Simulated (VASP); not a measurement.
Relaxed, unreconstructed slabs of CaO (rock salt). These are PBEsol GGA, VASP's PBE PAW potentials (set 64) (plane waves; VASP) values and carry that method's errors.

Slab and bulk use different k-meshes, so the surface energy is good to a few per cent at best.

### Question
Order the faces (110) [12 atoms], (100) [8 atoms] by surface energy, lowest first.

### Answer
(100) [8 atoms] (0.72 J/m²), (110) [12 atoms] (1.58 J/m²)

Runs of the series that failed, ran out of time, didn't relax or are held back are left out, and each face is given by its thickest slab.

The cell is a thin slab with vacuum, built from CaO (rock salt).
